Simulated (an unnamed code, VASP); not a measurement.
## Te2Mo (2H MoTe2 monolayer) in two plane-wave programs

Aim: how closely do two programs agree when they are given the same cell, functional and k mesh? Of the first pair: The structure shown is the end of the unnamed-code relaxation below.

Main program and level: unnamed code; plane waves, with VASP 6.6.1 beside it; PBE.

## Step 1: Starting point

The cell holds 3 atoms: 1 Mo and 2 Te. Cell: a = 3.558 Å, b = 3.558 Å, c = 16.780 Å, α = 90.0°, β = 90.0°, γ = 120.0°. As first built, before any earlier steps moved the atoms or strained the cell (in the runner's words): own sheet built from covalent radii; start for a relaxation. Vacuum lies along c.

Coordinates:

```cif
data_structure
_symmetry_space_group_name_H-M 'P 1'
_symmetry_Int_Tables_number 1
_cell_length_a 3.5575
_cell_length_b 3.5575
_cell_length_c 16.7800
_cell_angle_alpha 90.000
_cell_angle_beta 90.000
_cell_angle_gamma 120.000
_cell_volume 183.91
loop_
_atom_site_label
_atom_site_type_symbol
_atom_site_fract_x
_atom_site_fract_y
_atom_site_fract_z
_atom_site_occupancy
Mo1 Mo 0.00000 0.00000 0.50000 1
Te2 Te 0.33333 0.66667 0.60766 1
Te3 Te 0.33333 0.66667 0.39234 1
```

## Step 2: unnamed code: relaxation, PBE

The unnamed code runs on its default PAW (the set named soft_2) files.

This run makes the geometry at which the two programs are then compared.

Contents of input.yaml:

```yaml
crystal:
  lattice:
    - [3.557503031, 0.0, 0.0]
    - [-1.7787515155, 3.0808879989, 0.0]
    - [0.0, 0.0, 16.78]
  atoms:
    - { symbol: Mo, position: [0.0, 0.0, 0.5] }
    - { symbol: Te, position: [0.3333333333, 0.6666666667, 0.6076575196] }
    - { symbol: Te, position: [0.3333333333, 0.6666666667, 0.3923424804] }
kpoints:
  mp_grid: { grid: [8, 8, 1] }
scf:
  occupations: { method: fermi_dirac, width: 0.05 }
  max_iter: 100
hamiltonian:
  xc: pbe
relax:
  adjacent_minimum: "off"
  f_tol: 0.01
  max_steps: 60
  cell: { fix: [c, alpha, beta] }
```

The run is started by

```console
$ dft run input.yaml --threads 4 --pin off --max-ram 10240MiB --backend cpu --events-out ev --progress --plain --runs-dir out
```

Numbers of over 12 decimals in the logs are rounded to 6 here.

Log:

```text
Engine: dft, x86_64-unknown-linux-gnu
Pseudopotentials: kind: paw
Pseudopotential: Mo, paw, valence charge 14, recommended cutoff 420 eV (normal), Mo.paw
Pseudopotential: Te, paw, valence charge 16, recommended cutoff 420 eV (normal), Te.paw
Functional definition: PBE
  parameter kappa = 0.804
  parameter beta = 0.066725
  exchange = pbe_x(kappa = kappa, mu = beta*pi^2/3)
  correlation = pbe_c(beta = beta)
Crystal: 3 atoms, lattice volume = 183.913 Å³
Basis set: ecut = 420 eV, 3543 PW (Γ), exchange–correlation on 48×48×240 points (8 copies of the dense FFT grid, shifted against one another)
Bands: 28, of which v1, the nominal top of the filled ones, is band 23 counted from 1 (22 counted from 0)
Symmetry: 12 space group operations
Space group: P-6m2 (ITA 187), of the structure as read, at distance tolerance 5.7e-5 Å
k-points: 10 of 64 (time reversal used)
Non-local potential: Mo, projectors of the file, l = 0: 3, l = 1: 2, l = 2: 2, l = 3: 1
Non-local potential: Te, projectors of the file, l = 0: 2, l = 1: 2, l = 2: 2, l = 3: 2
PAW form: soft (Blöchl's): semilocal exchange-correlation on the pseudo side does not see the compensation charge
PAW one-centre angular grid: Mo, 590 points (default); XC on 64 Gauss nodes
PAW one-centre angular grid: Te, 590 points (default); XC on 64 Gauss nodes
Initial density: superposition of atomic densities (neutral atoms: chi_scale 0, normalization atom), corrected by the library's trained network
Initial wavefunctions: pseudopotential atomic-orbital guess
Functional: x = pbe(κ = 0.804, μ = 0.219515), c = pbe(β = 0.066725)
SCF iter   1: F=—  HF=-18916.721957 eV  |F-HF|=—  |Δ(HF+E_count)|=         —  Δρ=3.05e-3  dr2=6.11e-3  ethr=1.77e-3  ⟨swp⟩=9.5  Hψ=1386  notcnv=0
preconditioner: auto → Resta (q_TF=auto, 2.166 Å⁻¹)  ε∞=3.6  [insulator: Δε(μ)=1.282 eV  Ē_g=7.145 eV  σ=0.050 eV  W_gap=1.00  n_scr=28 (ndim 8)  ℏωp=11.6 eV  f_vac=0.565  D(μ)=0.00/eV (n_scr^D=0)  ε∞_Penn≈3.6  vacuum switching on, ρ_ref=3.7e-3 e/Å³]
SCF iter   2: F=—  HF=-18916.726636 eV  |F-HF|=—  |Δ(HF+E_count)|=   4.68e-3  Δρ=1.66e-3  dr2=1.86e-3  ethr=1.33e-5  ⟨swp⟩=2.7  Hψ=597  notcnv=0  defer=2
SCF iter   3: F=—  HF=-18916.729491 eV  |F-HF|=—  |Δ(HF+E_count)|=   2.85e-3  Δρ=8.73e-4  dr2=3.74e-3  ethr=4.05e-6  ⟨swp⟩=2.3  Hψ=419  notcnv=0  defer=2
SCF iter   4: F=—  HF=-18916.729120 eV  |F-HF|=—  |Δ(HF+E_count)|=   3.71e-4  Δρ=1.58e-4  dr2=8.78e-5  ethr=4.05e-6  ⟨swp⟩=2.0  Hψ=342  notcnv=0  defer=2
SCF iter   5: F=—  HF=-18916.729163 eV  |F-HF|=—  |Δ(HF+E_count)|=   4.36e-5  Δρ=5.12e-5  dr2=5.98e-6  ethr=1.91e-7  ⟨swp⟩=2.0  Hψ=351  notcnv=0  defer=2
SCF iter   6: F=—  HF=-18916.729169 eV  |F-HF|=—  |Δ(HF+E_count)|=   5.24e-6  Δρ=1.10e-5  dr2=4.45e-7  ethr=1.30e-8  ⟨swp⟩=2.0  Hψ=366  notcnv=0  defer=2
SCF iter   7: F=-18916.729169 eV  HF=-18916.729169 eV  |F-HF|=1.17e-9  |Δ(HF+E_count)|=   2.19e-7  Δρ=2.81e-6  dr2=2.78e-8  ethr=2.17e-10  ⟨swp⟩=5.2  Hψ=1020  notcnv=0
SCF 1 converged in 7 iterations: F = -18916.729169 eV  dr2 = 2.78e-8
  greatest PAW one-centre occupation: 0.998 electrons in one spin orbital (limit 2), on the Mo atom at site 0 (counted from 0), in its partial waves of l = 0
relax step   1: F+E_penalty+E_count = -18916.72916887 eV  Δ(F+E_penalty+E_count) = +0.000e0 eV  max|allowed force component| = 6.408e-3 eV/Å  Δτ_max = 0.0000 Å  P = -0.017 GPa  Ω = 183.913 Å³  fix = [c, alpha, beta]  reactions: c +0.020 GPa  (7 SCF iters, dr2 threshold 1.00e-7 eV, accepted)
Initial density: handed on by an earlier stage of this run
Initial wavefunctions: pseudopotential atomic-orbital guess (no wavefunctions were taken with the density)
iter 1 solved again at ethr=2.27e-7 eV; its pass at ethr=3.10e-3 eV (dr2=1.05e-4 eV) is discarded
SCF iter   1: F=—  HF=-18916.729142 eV  |F-HF|=—  |Δ(HF+E_count)|=         —  Δρ=2.79e-6  dr2=2.38e-8  ethr=2.27e-7  ⟨swp⟩=4.3  Hψ=2214  notcnv=0
eigensolver tolerance schedule: the retry pair's looser diagonalisation over-reported the residual by 4386.35 of it (diagonalisation noise at 0.47 of the residual, at the tolerance the schedule requests for it); recorded, not acted on — ethr = c·dr2/N_el stays at c = 1.0e-1
preconditioner: auto → Resta (q_TF=auto, 2.166 Å⁻¹)  ε∞=3.6  [insulator: Δε(μ)=1.272 eV  Ē_g=7.148 eV  σ=0.050 eV  W_gap=1.00  n_scr=28 (ndim 8)  ℏωp=11.6 eV  f_vac=0.565  D(μ)=0.00/eV (n_scr^D=0)  ε∞_Penn≈3.6  vacuum switching on, ρ_ref=3.7e-3 e/Å³]
SCF iter   2: F=—  HF=-18916.729169 eV  |F-HF|=—  |Δ(HF+E_count)|=   2.64e-5  Δρ=1.83e-6  dr2=1.05e-8  ethr=5.18e-11  ⟨swp⟩=3.3  Hψ=737  notcnv=0
SCF iter   3: F=—  HF=-18916.729169 eV  |F-HF|=—  |Δ(HF+E_count)|=   5.67e-9  Δρ=1.72e-6  dr2=1.62e-8  ethr=2.28e-11  ⟨swp⟩=2.0  Hψ=360  notcnv=0
SCF iter   4: F=—  HF=-18916.729169 eV  |F-HF|=—  |Δ(HF+E_count)|=  9.60e-10  Δρ=6.67e-7  dr2=2.62e-9  ethr=2.28e-11  ⟨swp⟩=2.0  Hψ=339  notcnv=0
SCF iter   5: F=—  HF=-18916.729169 eV  |F-HF|=—  |Δ(HF+E_count)|=  3.09e-10  Δρ=2.37e-7  dr2=1.55e-10  ethr=5.70e-12  ⟨swp⟩=1.6  Hψ=292  notcnv=0
SCF iter   6: F=-18916.729169 eV  HF=-18916.729169 eV  |F-HF|=2.91e-11  |Δ(HF+E_count)|=  2.04e-10  Δρ=5.22e-8  dr2=4.00e-12  ethr=1.00e-12  ⟨swp⟩=5.9  Hψ=1435  notcnv=0
SCF 2 converged in 6 iterations: F = -18916.729169 eV  dr2 = 4.00e-12
relax step   2: F+E_penalty+E_count = -18916.72916888 eV  Δ(F+E_penalty+E_count) = -1.178e-8 eV  max|allowed force component| = 6.399e-3 eV/Å  Δτ_max = 0.0000 Å  P = -0.016 GPa  Ω = 183.913 Å³  fix = [c, alpha, beta]  reactions: c +0.020 GPa  stress off target by 3.48e-2 GPa on what of the cell is left free  SCF on the basis re-selected at this cell (its energy is not comparable with the rows above)  (6 SCF iters)
basis re-selected at this cell: Δ(F+E_penalty+E_count) = -1.178e-8 eV, ΔP = +0.000 GPa vs the last step (what re-selecting the basis moved, of the pressure what is left beyond the Pulay correction that the steps carried, after the strain that the cell walked since its last selection, with what the two solves' SCF thresholds leave and, on support functions, any second-order correction that the steps lacked; it is no m [...]
SCF converged after 6 iterations
Free energy (F): -18916.729169 eV
Harris-Foulkes:  -18916.729169 eV  (|F-HF|=2.91e-11)
Internal energy: -18916.729168 eV  (E = F + TS)
E sigma→0 (E₀):  -18916.729168 eV
Entropy (-TS):   -0.000001 eV (-0.000 meV/atom)
Fermi energy:    2.678387 eV
--- Per-component energies (eV) ---
  E_band       = -1038.225342
  E_kinetic    = 802.696513
  E_local      = -25168.390497  (includes V_loc(G=0)·N_el)
  E_nonlocal   = -476.424885
  E_hartree    = 12573.104137
  E_xc         = -431.936560
  E_vxc        = -437.132965  (∫ρ·V_xc dr)
  E_paw        = -12526.920127  (= ΣΔE_a)
  E_vpaw       = -905.181308  (= ΣTr[D̂ρ^β])
  E_aug_tail   = -0.000311  (compensation charges beyond the density's cutoff)
  E_ewald      = 6311.142562
  E_smearing   = -0.000001  (= −TS)
  E_closure    = -0.000000  (closes the sum)
  Σ components = -18916.729169   (vs F -18916.729169, Δ=0.00e0)
--- Forces (eV/Å), atoms counted from 1 ---
  atom   1  Mo     0.00000000    -0.00000000     0.00000000
  atom   2  Te    -0.00000000     0.00000000     0.00639883
  atom   3  Te    -0.00000000     0.00000000    -0.00639883
  max |Σ_I F_I| component: 9.25e-18 eV/Å
--- Stress (GPa, compression-positive) ---
       -0.034792      -0.000000      -0.000000
       -0.000000      -0.034792       0.000000
       -0.000000       0.000000       0.020148
  P = ⅓ Tr σ = -0.0165 GPa (-0.165 kbar)
--- Relaxed structure (1 steps of the walk, 1 accepted, 1 SCFs on fresh bases) ---
  F+E_penalty+E_count = -18916.72916888 eV   max|allowed force component| = 6.399e-3 eV/Å   (the final SCF, on the basis selected at the relaxed cell)
  cell:  # Å, volume = 183.9133 Å³
    - [3.557503, 0.0, 0.0]
    - [-1.778752, 3.080888, 0.0]
    - [0.0, 0.0, 16.78]
  atoms:
    - { symbol: Mo, position: [0.0, -2.8783559898885975e-17, 0.5] }
    - { symbol: Te, position: [0.333333, 0.666667, 0.6076575196] }
    - { symbol: Te, position: [0.333333, 0.666667, 0.392342] }
```

Wall time 1.8 s (4 threads of Intel Xeon Platinum 8488C (Sapphire Rapids), shared host); peak memory 0.53 GiB.

In the SCF lines HF is the Harris–Foulkes energy and dr2 the Hartree energy of the density residual, in eV; the loop may stop once dr2 is under the threshold and the program's other checks hold. Hψ counts applications of the Hamiltonian.

## Step 3: VASP: single point, PBE, cell relaxed in part, pair 1

The same cell, functional, mesh and smearing now go to VASP, with its own data sets.

Lines of VASP's logs that name or quote its potential files are left out.

Contents of INCAR:

```
SYSTEM = Te2Mo
PREC = Accurate
ENCUT = 500
EDIFF = 1E-06
NELM = 120
ISMEAR = -1
SIGMA = 0.05
LREAL = .FALSE.
ALGO = Normal
GGA = PE
NBANDS = 19
LASPH = .TRUE.
LORBIT = 11
LWAVE = .FALSE.
LCHARG = .FALSE.
ISIF = 2
GGA_COMPAT = .FALSE.
EFERMI = MIDGAP
```

Contents of POSCAR:

```
Te2Mo
1.0
    3.5575030310      0.0000000000      0.0000000000
   -1.7787515155      3.0808879989      0.0000000000
    0.0000000000      0.0000000000     16.7800000000
Mo Te
1 2
Direct
    0.0000000000      0.0000000000      0.5000000000
    0.3333333333      0.6666666667      0.6076575196
    0.3333333333      0.6666666667      0.3923424804
```

Contents of KPOINTS:

```
Automatic mesh
0
Gamma
8 8 1
0 0 0
```

PAW data sets: Mo_sv and Te (PBE family, release 64).

The run is started by

```console
$ mpirun -np 1 vasp_std
```

Log:

```text
[banner, memory and clock lines left out]
running    1 mpi-ranks, on    1 nodes
 distrk:  each k-point on    1 cores,    1 groups
 distr:  one band on    1 cores,    1 groups

 POSCAR found type information on POSCAR MoTe
 POSCAR found :  2 types and       3 ions
 LDA part: xc-table for (Slater+PW92), standard interpolation
 POSCAR, INCAR and KPOINTS ok, starting setup
 FFT: planning ... GRIDC
 FFT: planning ... GRID_SOFT
 FFT: planning ... GRID
 WAVECAR not read
 entering main loop
       N       E                     dE             d eps       ncg     rms          rms(c)
DAV:   1     0.124178697457E+03    0.12418E+03   -0.12879E+04   532   0.105E+03
DAV:   2    -0.110571276255E+02   -0.13524E+03   -0.13201E+03   539   0.211E+02
DAV:   3    -0.185406094373E+02   -0.74835E+01   -0.74253E+01   498   0.436E+01
DAV:   4    -0.187048668824E+02   -0.16426E+00   -0.16403E+00   553   0.638E+00
DAV:   5    -0.187067195150E+02   -0.18526E-02   -0.18526E-02   510   0.715E-01    0.145E+01
DAV:   6    -0.183334382871E+02    0.37328E+00   -0.51732E+00   400   0.127E+01    0.621E+00
DAV:   7    -0.182810610385E+02    0.52377E-01   -0.48514E+00   389   0.105E+01    0.449E+00
DAV:   8    -0.180287545866E+02    0.25231E+00   -0.11563E+00   409   0.563E+00    0.135E+00
DAV:   9    -0.180296633261E+02   -0.90874E-03   -0.97676E-02   470   0.171E+00    0.726E-01
DAV:  10    -0.180248626892E+02    0.48006E-02   -0.22673E-02   435   0.894E-01    0.187E-01
DAV:  11    -0.180246083661E+02    0.25432E-03   -0.80892E-04   505   0.175E-01    0.775E-02
DAV:  12    -0.180244671795E+02    0.14119E-03   -0.12219E-04   497   0.548E-02    0.597E-02
DAV:  13    -0.180242598513E+02    0.20733E-03   -0.42278E-04   446   0.109E-01    0.512E-02
DAV:  14    -0.180242788201E+02   -0.18969E-04   -0.23928E-05   481   0.213E-02    0.313E-02
DAV:  15    -0.180243044271E+02   -0.25607E-04   -0.41328E-05   401   0.316E-02    0.886E-03
DAV:  16    -0.180243651683E+02   -0.60741E-04   -0.59089E-06   469   0.971E-03    0.757E-03
DAV:  17    -0.180244256343E+02   -0.60466E-04   -0.33339E-06   407   0.840E-03    0.424E-03
DAV:  18    -0.180244639327E+02   -0.38298E-04   -0.15801E-06   370   0.374E-03    0.311E-03
DAV:  19    -0.180244691264E+02   -0.51937E-05   -0.17142E-07   337   0.145E-03    0.915E-04
DAV:  20    -0.180244714993E+02   -0.23729E-05   -0.11704E-07   295   0.917E-04    0.421E-04
DAV:  21    -0.180244715747E+02   -0.75356E-07   -0.49993E-09   250   0.354E-04
   1 F= -.18024472E+02 E0= -.18024471E+02  d E =-.891446E-06
```

Hardware: 1 MPI rank of Intel Xeon Platinum 8375C at 2.90GHz (Ice Lake), shared host.

Parts of OUTCAR (step 3):

```text
ion  position               nearest neighbor table
   1  0.000  0.000  0.500-   2 2.74   3 2.74   2 2.74   3 2.74   2 2.74   3 2.74
   2  0.333  0.667  0.608-   1 2.74   1 2.74   1 2.74   3 3.61
   3  0.333  0.667  0.392-   1 2.74   1 2.74   1 2.74   2 3.61

  LATTYP: Found a hexagonal cell.
 ALAT       =     3.5575030310
 C/A-ratio  =     4.7167914837

 Subroutine GETGRP returns: Found 12 space group operations
 (whereof 12 operations were pure point group operations)

The static configuration has the point symmetry D_3h.

 Found     10 irreducible k-points:

   k-points           NKPTS =     10   k-points in BZ     NKDIM =     10   number of bands    NBANDS=     19

   dimension x,y,z NGX =    28 NGY =   28 NGZ =  126
   dimension x,y,z NGXF=    56 NGYF=   56 NGZF=  252

   ENCUT  =  500.0 eV  36.75 Ry    6.06 a.u.   6.49  6.49 30.59*2*pi/ulx,y,z

   NELECT =      26.0000    total number of electrons

 k-points in reciprocal lattice and weights: Automatic mesh
   0.00000000  0.00000000  0.00000000       0.016
   0.12500000  0.00000000  0.00000000       0.094
   0.25000000  0.00000000  0.00000000       0.094
   0.37500000  0.00000000  0.00000000       0.094
   0.50000000  0.00000000  0.00000000       0.047
   0.12500000  0.12500000  0.00000000       0.094
   0.25000000  0.12500000  0.00000000       0.188
   0.37500000  0.12500000  0.00000000       0.188
   0.25000000  0.25000000  0.00000000       0.094
   0.37500000  0.25000000  0.00000000       0.094

 average (electrostatic) potential at core
       1 -81.0918       2 -93.7623       3 -93.7623

 E-fermi :   0.9077

 k-point     1 :       0.0000    0.0000    0.0000
  band No.  band energies     occupation
    ...
      9      -1.2858      2.00000
     10      -1.2858      2.00000
     11      -0.5161      2.00000
     12      -0.5161      2.00000
     13      -0.0761      2.00000
     14       3.4022      0.00000
     15       3.4022      0.00000
     16       3.6780      0.00000
     17       3.6780      0.00000
     18       4.4808      0.00000
    ...

 k-point     2 :       0.1250    0.0000    0.0000
  band No.  band energies     occupation
    ...
      9      -1.7067      2.00000
     10      -1.1157      2.00000
     11      -0.7803      2.00000
     12      -0.3918      2.00000
     13      -0.1118      2.00000
     14       2.7057      0.00000
     15       2.7210      0.00000
     16       3.2595      0.00000
     17       3.5703      0.00000
     18       4.7878      0.00000
    ...

 k-point     3 :       0.2500    0.0000    0.0000
  band No.  band energies     occupation
    ...
      9      -2.5252      2.00000
     10      -1.3106      2.00000
     11      -0.7635      2.00000
     12      -0.6729      2.00000
     13      -0.4000      2.00000
     14       1.8702      0.00000
     15       2.4971      0.00000
     16       2.5691      0.00000
     17       3.8345      0.00000
     18       5.4107      0.00000
    ...

  Total       -0.0434652     -0.0434652      0.0624448      0.0000000     -0.0000000     -0.0000000
  in kB       -0.3786511     -0.3786511      0.5439933      0.0000000     -0.0000000     -0.0000000
  external PRESSURE =      -0.0711030 kB  Pullay stress =       0.0000000 kB

  energy-cutoff  :      500.00
  volume of cell :      183.91
      direct lattice vectors                 reciprocal lattice vectors
     3.557503031  0.000000000  0.000000000     0.281096036  0.162290872  0.000000000
    -1.778751515  3.080887999  0.000000000     0.000000000  0.324581744  0.000000000
     0.000000000  0.000000000 16.780000000     0.000000000  0.000000000  0.059594756

 POSITION                                       TOTAL-FORCE (eV/Angst)
 -----------------------------------------------------------------------------------
      0.00000      0.00000      8.39000         0.000000      0.000000      0.000000
     -0.00000      2.05393     10.19649         0.000000      0.000000      0.019457
     -0.00000      2.05393      6.58351        -0.000000     -0.000000     -0.019457
 -----------------------------------------------------------------------------------
    total drift:                                0.000000     -0.000000     -0.000000

  FREE ENERGIE OF THE ION-ELECTRON SYSTEM (eV)
  ---------------------------------------------------
  free  energy   TOTEN  =       -18.0244715747 eV

  energy  without entropy=      -18.0244706832  energy(sigma->0) =      -18.02447113

 total charge
# of ion       s       p       d       tot
------------------------------------------
    1        2.250   6.140   3.957  12.347
    2        1.383   1.974   0.058   3.415
    3        1.383   1.974   0.058   3.415
--------------------------------------------------
tot          5.017  10.088   4.073  19.178

[... 3 further parts left out ...]
```

## Step 4: Differences

Known differences besides the potentials themselves: the data sets hold 46 valence electrons in the unnamed code (on its default PAW (the set named soft_2) files) and 26 in VASP; the cutoff is 420 eV in the unnamed code and 500 eV in VASP; the unnamed code's pressure holds a Pulay correction, VASP's none. Total energies have different zeros and are not compared.

The two programs side by side:

```csv
quantity,unnamed code,VASP,difference
pressure (GPa),-0.02,-0.01,-0.01
gap on the k mesh (eV),1.272,1.273,-0.001
```

The largest component of a force difference here is 13 meV/Å. A gap on the mesh is an upper bound, since the band edges may lie between its points. Where the cell holds vacuum, a pressure given here is an average over it and none of the material.

## Step 5: unnamed code: relaxation, PBE

The two programs are compared at the cell with which this relaxation starts, whose forces are those of its first step.

The structure compared here is the start of the unnamed-code relaxation; VASP solves that cell, so the two are compared at the walk's first step.

Contents of input.yaml:

```yaml
crystal:
  lattice:
    - [3.72008, 0.0, 0.0]
    - [-1.86004, 3.221684, 0.0]
    - [0.0, 0.0, 16.78]
  atoms:
    - { symbol: Mo, position: [0.0, 0.0, 0.5] }
    - { symbol: Te, position: [0.33333333, 0.66666667, 0.61269172] }
    - { symbol: Te, position: [0.33333333, 0.66666667, 0.38730828] }
kpoints:
  mp_grid: { grid: [5, 5, 1] }
scf:
  occupations: { method: fermi_dirac, width: 0.05 }
  max_iter: 100
hamiltonian:
  xc: pbe
relax:
  adjacent_minimum: "off"
  f_tol: 0.05
  max_steps: 40
  cell: { fix: [c, alpha, beta] }
```

The run is started by

```console
$ dft run input.yaml --threads 4 --pin off --max-ram 10240MiB --backend cpu --events-out ev --progress --plain --runs-dir out
```

Log:

```text
[...]
Crystal: 3 atoms, lattice volume = 201.107 Å³
Basis set: ecut = 420 eV, 3957 PW (Γ), exchange–correlation on 50×50×240 points (8 copies of the dense FFT grid, shifted against one another)
Bands: 28, of which v1, the nominal top of the filled ones, is band 23 counted from 1 (22 counted from 0)
Symmetry: 12 space group operations
[...]
k-points: 5 of 25 (time reversal used)
[...]
P = ⅓ Tr σ = 0.0086 GPa (0.086 kbar)
--- Relaxed structure (5 steps of the walk, 5 accepted, 1 SCFs on fresh bases) ---
[...]
cell:  # Å, volume = 183.9133 Å³
    - [3.557503, 0.0, 0.0]
    - [-1.778752, 3.080888, 0.0]
    - [0.0, 0.0, 16.78]
  atoms:
    - { symbol: Mo, position: [3.700743442989876e-17, 3.2895496857430804e-17, 0.5] }
    - { symbol: Te, position: [0.333333, 0.666667, 0.607658] }
    - { symbol: Te, position: [0.333333, 0.666667, 0.392342] }
[key lines of the parts left out:]
SCF converged after 7 iterations
Free energy (F): -18916.724298 eV
Fermi energy:    2.676072 eV
```

Run time: 4.7 s. Hardware: 4 threads of Intel Xeon Platinum 8488C (Sapphire Rapids), shared host; peak memory 0.53 GiB.

(Part 1 of 2 ends here.)

[Lines on the potential files, build, host, timing and source positions are cut from VASP's logs without a mark.]

[Logs are printed without paths, hosts, clocks, repeated set-up lines and the standing remarks that a program may print on its own settings, such as how far it seeks lower states.]

[Hosts, paths, dates, database ids (printed as entryN), source tags and the programs' standing remarks are cut or masked in the printed files.]

[VASP runs that did not converge can be left out without a line of their own.]
